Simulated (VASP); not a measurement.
Output of a VASP run:

File OUTCAR:
```
 ion  position               nearest neighbor table
   1  0.500  0.000  0.000-   4 2.50   4 2.50   2 2.50   2 2.50   3 2.50   3 2.50   6 2.51   5 2.51
                             6 2.51   5 2.51
   2  0.500  0.500  0.000-   3 2.50   3 2.50   1 2.50   1 2.50   4 2.50   4 2.50   6 2.51   5 2.51
                             6 2.51   5 2.51
   3  0.000  0.500  0.000-   2 2.50   2 2.50   4 2.50   4 2.50   1 2.50   1 2.50   6 2.51   5 2.51
                             6 2.51   5 2.51
   4  0.000  0.000  0.000-   1 2.50   1 2.50   3 2.50   3 2.50   2 2.50   2 2.50
   5  0.333  0.667  0.500-   3 2.51   3 2.51   1 2.51   1 2.51   2 2.51   2 2.51   6 2.88   6 2.88
                             6 2.88
   6  0.667  0.333  0.500-   3 2.51   3 2.51   1 2.51   1 2.51   2 2.51   2 2.51   5 2.88   5 2.88
                             5 2.88
  LATTYP: Found a hexagonal cell.
 ALAT       =     4.9904366273
 C/A-ratio  =     0.8219987775
 Subroutine PRICEL returns:
 Original cell was already a primitive cell.
 Subroutine GETGRP returns: Found 24 space group operations
The static configuration has the point symmetry D_6h.
The dynamic configuration has the point symmetry D_6h.
The overall configuration has the point symmetry D_6h.
 Subroutine INISYM returns: Found 24 space group operations
 Subroutine IBZKPT returns following result:
 Found     50 irreducible k-points:

 Following reciprocal coordinates:
            Coordinates               Weight
  0.000000  0.000000  0.000000      1.000000
  0.125000  0.000000  0.000000      6.000000
  0.250000  0.000000  0.000000      6.000000
  0.375000  0.000000  0.000000      6.000000
  0.500000  0.000000  0.000000      3.000000
  0.125000  0.125000  0.000000      6.000000
  0.250000  0.125000  0.000000     12.000000
  0.375000  0.125000  0.000000     12.000000
  0.250000  0.250000  0.000000      6.000000
  0.375000  0.250000  0.000000      6.000000
  0.000000  0.000000  0.125000      2.000000
  0.125000  0.000000  0.125000     12.000000
  0.250000  0.000000  0.125000     12.000000
  0.375000  0.000000  0.125000     12.000000
  0.500000  0.000000  0.125000      6.000000
  0.125000  0.125000  0.125000     12.000000
  0.250000  0.125000  0.125000     24.000000
  0.375000  0.125000  0.125000     24.000000
  0.250000  0.250000  0.125000     12.000000
  0.375000  0.250000  0.125000     12.000000
  0.000000  0.000000  0.250000      2.000000
  0.125000  0.000000  0.250000     12.000000
  0.250000  0.000000  0.250000     12.000000
  0.375000  0.000000  0.250000     12.000000
  0.500000  0.000000  0.250000      6.000000
  0.125000  0.125000  0.250000     12.000000
  0.250000  0.125000  0.250000     24.000000
  0.375000  0.125000  0.250000     24.000000
  0.250000  0.250000  0.250000     12.000000
  0.375000  0.250000  0.250000     12.000000
  0.000000  0.000000  0.375000      2.000000
  0.125000  0.000000  0.375000     12.000000
  0.250000  0.000000  0.375000     12.000000
  0.375000  0.000000  0.375000     12.000000
  0.500000  0.000000  0.375000      6.000000
  0.125000  0.125000  0.375000     12.000000
  0.250000  0.125000  0.375000     24.000000
  0.375000  0.125000  0.375000     24.000000
  0.250000  0.250000  0.375000     12.000000
  0.375000  0.250000  0.375000     12.000000
   k-points           NKPTS =     50   k-points in BZ     NKDIM =     50   number of bands    NBANDS=     42
   number of dos      NEDOS =    601   number of ions     NIONS =      6
   total plane-waves  NPLWV =  36288
   dimension x,y,z NGX =    36 NGY =   36 NGZ =   28
   dimension x,y,z NGXF=    72 NGYF=   72 NGZF=   56
   ions per type =               3   3
   PREC   = accura    normal or accurate (medium, high low for compatibility)
   ISTART =      0    job   : 0-new  1-cont  2-samecut
   ICHARG =      2    charge: 1-file 2-atom 10-const
   ISPIN  =      2    spin polarized calculation?
   LNONCOLLINEAR =      F non collinear calculations
   LSORBIT =      F    spin-orbit coupling
   INIWAV =      1    electr: 0-lowe 1-rand  2-diag
...
```

File OSZICAR:
```
       N       E                     dE             d eps       ncg     rms          rms(c)
DAV:   1     0.565489551588E+03    0.56549E+03   -0.25730E+04  9746   0.356E+03
DAV:   2     0.233129941329E+02   -0.54218E+03   -0.51917E+03  8400   0.779E+02
DAV:   3    -0.874917895165E+02   -0.11080E+03   -0.10586E+03  8458   0.232E+02
DAV:   4    -0.947437478877E+02   -0.72520E+01   -0.71332E+01 10258   0.691E+01
DAV:   5    -0.949296568891E+02   -0.18591E+00   -0.18539E+00  9914   0.116E+01    0.240E+01
DAV:   6    -0.936851596382E+02    0.12445E+01   -0.10346E+02 10032   0.939E+01    0.313E+01
DAV:   7    -0.845001109177E+02    0.91850E+01   -0.28460E+01 10004   0.585E+01    0.662E+00
DAV:   8    -0.846310675936E+02   -0.13096E+00   -0.35039E+00 11506   0.104E+01    0.486E+00
DAV:   9    -0.846867937298E+02   -0.55726E-01   -0.41306E-01  9270   0.588E+00    0.231E+00
DAV:  10    -0.847101654027E+02   -0.23372E-01   -0.10865E-01 10468   0.308E+00    0.129E+00
DAV:  11    -0.847095309964E+02    0.63441E-03   -0.25358E-02 10662   0.202E+00    0.567E-01
DAV:  12    -0.847104626240E+02   -0.93163E-03   -0.73946E-03 10332   0.653E-01    0.176E-01
DAV:  13    -0.847110444041E+02   -0.58178E-03   -0.15127E-03 10232   0.289E-01    0.635E-02
DAV:  14    -0.847111253554E+02   -0.80951E-04   -0.14513E-04 10654   0.992E-02    0.313E-02
DAV:  15    -0.847111679687E+02   -0.42613E-04   -0.43543E-05 10090   0.466E-02    0.161E-02
DAV:  16    -0.847111580325E+02    0.99362E-05   -0.90415E-06  9118   0.323E-02    0.665E-03
DAV:  17    -0.847111522442E+02    0.57883E-05   -0.21468E-06 10790   0.128E-02    0.265E-03
DAV:  18    -0.847111501566E+02    0.20877E-05   -0.29098E-07  7320   0.492E-03    0.132E-03
DAV:  19    -0.847111508313E+02   -0.67472E-06   -0.54335E-08  4508   0.284E-03    0.718E-04
DAV:  20    -0.847111505477E+02    0.28356E-06   -0.34937E-08  4420   0.203E-03    0.356E-04
DAV:  21    -0.847111506892E+02   -0.14146E-06   -0.81096E-09  4366   0.734E-04    0.168E-04
DAV:  22    -0.847111507340E+02   -0.44820E-07   -0.20529E-09  4348   0.443E-04
   1 F= -.84711151E+02 E0= -.84711151E+02  d E =0.000000E+00  mag=     6.7322
       N       E                     dE             ncg
       N       E                     dE             ncg
```

OUTCAR:
```
------------------------ aborting loop because EDIFF is reached ----------------------------------------
  FORCE on cell =-STRESS in cart. coord.  units (eV):
  Direction    XX          YY          ZZ          XY          YZ          ZX
  --------------------------------------------------------------------------------------
  Total       -0.2417529     -0.2417529      0.2320804     -0.0000000     -0.0000000      0.0000000
  in kB       -4.3778891     -4.3778900      4.2027305     -0.0000000     -0.0000000      0.0000000
  external PRESSURE =      -1.5176829 kB  Pullay stress =       0.0000000 kB
  volume of cell :       88.47
      direct lattice vectors                 reciprocal lattice vectors
     4.990436627  0.000000000  0.000000000     0.200383268  0.115691322  0.000000000
    -2.495218314  4.321845334  0.000000000     0.000000000  0.231382644  0.000000000
     0.000000000  0.000000000  4.102132807     0.000000000  0.000000000  0.243775628
 POSITION                                       TOTAL-FORCE (eV/Angst)
 -----------------------------------------------------------------------------------
      2.49522      0.00000      0.00000        -0.000000      0.000000      0.000000
      1.24761      2.16092      0.00000        -0.000000      0.000000      0.000000
     -1.24761      2.16092      0.00000        -0.000000      0.000000      0.000000
      0.00000      0.00000      0.00000        -0.000000      0.000000      0.000000
     -0.00000      2.88123      2.05107        -0.000000      0.000000      0.000000
      2.49522      1.44061      2.05107         0.000000     -0.000000      0.000000
 -----------------------------------------------------------------------------------
    total drift:                                0.000000      0.000000      0.000000
  FREE ENERGIE OF THE ION-ELECTRON SYSTEM (eV)
  ---------------------------------------------------
  free  energy   TOTEN  =       -84.7111507340 eV

  energy  without entropy=      -84.7111507340  energy(sigma->0) =      -84.71115073

 total charge

# of ion       s       p       d       tot
------------------------------------------
    1        0.438   0.584   6.328   7.349
    2        0.438   0.584   6.328   7.349
    3        0.438   0.584   6.328   7.349
    4        1.144   1.179  10.044  12.367
    5        1.111   1.210  10.070  12.391
    6        1.111   1.210  10.070  12.391
--------------------------------------------------
tot          4.681   5.350  49.167  59.198

 magnetization (x)

# of ion       s       p       d       tot
------------------------------------------
    1        0.010  -0.007   2.374   2.378
    2        0.010  -0.007   2.374   2.378
    3        0.010  -0.007   2.374   2.378
    4        0.015  -0.133   0.000  -0.117
    5        0.004  -0.079  -0.004  -0.079
    6        0.004  -0.079  -0.004  -0.079
--------------------------------------------------
tot          0.055  -0.312   7.115   6.858

 Electric field gradients after diagonalization (V/A^2)
 (convention: |V_zz| > |V_xx| > |V_yy|)
----------------------------------------------------------------------
 ion       V_xx      V_yy      V_zz     asymmetry (V_yy - V_xx)/ V_zz
----------------------------------------------------------------------
   1      24.738    21.129   -45.867       0.079
   2      24.735    21.130   -45.866       0.079
   3      24.738    21.129   -45.867       0.079
   4    -120.479  -120.469   240.948       0.000
   5      77.056    77.042  -154.098       0.000
   6      77.056    77.042  -154.098       0.000
```
(Selected blocks of OUTCAR.)

POSCAR:
```
FeGe
1
    4.9904366273     0.0000000000     0.0000000000
   -2.4952183136     4.3218453338     0.0000000000
    0.0000000000     0.0000000000     4.1021328070
Fe Ge
3 3
Direct
  0.5000000000   0.0000000000   0.0000000000
  0.5000000000   0.5000000000   0.0000000000
  0.0000000000   0.5000000000   0.0000000000
  0.0000000000   0.0000000000   0.0000000000
  0.3333330000   0.6666670000   0.5000000000
  0.6666670000   0.3333330000   0.5000000000
```

Reconstruct the remaining input files.

One answer among several that fit: the input of the run itself, r2SCAN meta-GGA, plane waves, VASP's PBE PAW potentials (set 64).

**INCAR**
```
! general
SYSTEM  = FeGe
PREC    = Accurate
ENCUT   = 400
LREAL   = F   ! projection in real space or not
LASPH   = T   ! aspherical one-centre terms

! electronic loop
EDIFF   = 1E-7   ! SCF stop (eV)
NELM    = 100   ! most electronic steps
ALGO    = Normal
LMAXMIX = 4   ! l cut-off of mixed one-centre charges
LMIXTAU = T

! smearing
ISMEAR  = -5

! functional
METAGGA = R2SCAN

! spin
ISPIN   = 2

! ions
ISIF    = 2   ! forces and stress, cell fixed

! output
LWAVE   = F
LCHARG  = F
LORBIT  = 11   ! lm-projected
NEDOS   = 601   ! DOS grid

! other
LEFG    = T
```

File KPOINTS:
```
kpoints
0
gamma
  8 8 8
0 0 0
```

**KPOINTS_OPT**
```
k-points along high-symmetry lines
6
Line-mode
Reciprocal
  0.000000   0.000000   0.000000 ! GAMMA
  0.500000   0.000000   0.000000 ! M

  0.500000   0.000000   0.000000 ! M
  0.333333   0.333333   0.000000 ! K

  0.333333   0.333333   0.000000 ! K
  0.000000   0.000000   0.000000 ! GAMMA

  0.000000   0.000000   0.000000 ! GAMMA
  0.000000   0.000000   0.500000 ! A

  0.000000   0.000000   0.500000 ! A
  0.500000   0.000000   0.500000 ! L

  0.500000   0.000000   0.500000 ! L
  0.333333   0.333333   0.500000 ! H

  0.333333   0.333333   0.500000 ! H
  0.000000   0.000000   0.500000 ! A

  0.500000   0.000000   0.500000 ! L
  0.500000   0.000000   0.000000 ! M

  0.333333   0.333333   0.500000 ! H
  0.333333   0.333333   0.000000 ! K
```

POTCAR, in this order: Fe Ge_d (PBE.64 set). Program: vasp_std. The INCAR's line for the spin-polarised start is left out here.

The run starts and ends ferromagnetic, with all iron moments parallel. Real hexagonal FeGe orders antiferromagnetically, with moments parallel within each iron layer and opposite between neighbouring layers. This cell holds only one iron layer and can't show that order; it takes a cell doubled along c. For a metal the tetrahedron method with Blöchl corrections gives inexact stress and forces.

The structure comes from a computed database's FeGe entry (P6/mmm); how it stands against other phases isn't given here. It was relaxed first.
